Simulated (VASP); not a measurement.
All values below come from LDA (Ceperley-Alder, Perdew-Zunger), VASP's LDA PAW potentials (set 64) (plane waves; VASP).

Input for VASP

File KPOINTS:
```
Regular mesh
0
Gamma
7 7 7
```

INCAR:
```
# general
SYSTEM   =  TlCl
PREC     =  Accurate
ENCUT    =  400
LREAL    =  .FALSE.
LASPH    =  .TRUE.

# electronic loop
EDIFF    =  1E-8
NELM     =  100
ALGO     =  Normal
LMAXMIX  =  4

# smearing
ISMEAR   =  0
SIGMA    =  0.05

# ions
IBRION   =  1
NSW      =  30
ISIF     =  2
EDIFFG   =  -0.001

# output
LWAVE    =  .FALSE.
LCHARG   =  .FALSE.
```

**POSCAR**
```
TlCl
1
    3.6953272533     0.0000000000     0.0000000000
    0.0000000000     3.6953272533     0.0000000000
    0.0000000000     0.0000000000     3.6953272533
Tl Cl
1 1
Direct
  0.0000000000   0.0000000000   0.0000000000
  0.5000000000   0.5000000000   0.5000000000
```

POTCAR, in this order: Tl_d Cl (LDA.64 set). Program: vasp_std.

Task: Estimate the energy per atom (σ→0).

Result: 
energy per atom (σ→0): -338.0 kJ/mol of atoms

File OSZICAR:
```
...
DAV:   8    -0.700729417637E+01    0.38176E-02   -0.13144E-02   602   0.904E-01    0.183E-01
DAV:   9    -0.700703498364E+01    0.25919E-03   -0.10264E-03   656   0.220E-01    0.667E-02
DAV:  10    -0.700705899690E+01   -0.24013E-04   -0.16569E-04   578   0.821E-02    0.233E-02
DAV:  11    -0.700705537809E+01    0.36188E-05   -0.12972E-05   626   0.295E-02    0.134E-02
DAV:  12    -0.700705531959E+01    0.58506E-07   -0.21570E-06   584   0.111E-02    0.504E-03
DAV:  13    -0.700705531606E+01    0.35288E-08   -0.14580E-07   650   0.288E-03    0.115E-03
DAV:  14    -0.700705531562E+01    0.43701E-09   -0.13124E-08   328   0.945E-04
   1 F= -.70070553E+01 E0= -.70070553E+01  d E =-.700706E+01
```

The compound is TlCl in the CsCl type structure. It was relaxed first, which changed the volume by -11 %. The start is the result of an earlier pass.
